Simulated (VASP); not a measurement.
ZrS$_{2}$ (1T layered) is relaxed at rising pressure, each step from the one before. Symmetry mostly holds the structure type, and other phases were not tried. The mesh follows the cell, and a change of mesh leaves a small step in the series.

Here is the system:

Space group P-3m1 (No. 164); a = b = 3.630 Å, c = 5.826 Å, α = β = 90.00°, γ = 120.00°

```tsv
atom	site	symmetry	x	y	z
Zr	1a	-3m.	0.0000	0.0000	0.0000
S	2d	3m.	0.3333	0.6667	0.2495
```

Computed with PBEsol GGA, VASP's PBE PAW potentials (set 64) (plane waves; VASP 6.6.1). Settings: 500 eV cut-off, 7×7×4 Γ-centred mesh, Gaussian smearing of 0.050 eV at 0 and 5 GPa and first-order Methfessel–Paxton smearing of 0.1 eV from 10 GPa up (meshes at higher pressure are in the table), potentials Zr_sv S.

Without a dispersion term in the relaxation, distances and binding between the weakly bound layers, chains or molecules are unreliable, and so is what depends on them.

```
P (GPa)  V (Å³/atom)  H − H(0) (eV/atom)  space group   k-mesh
-------  -----------  ------------------  -----------  -------
0              22.16               0.000        P-3m1    7×7×4
5              19.76               0.649        P-3m1    7×7×4
10             18.52               1.244        P-3m1  10×10×6
20             16.88               2.346        P-3m1  10×10×6
30             15.69               3.362        P-3m1  11×11×6
45             14.29               4.763        P-3m1  11×11×6
```

Pressures at which the relaxation failed are left out.
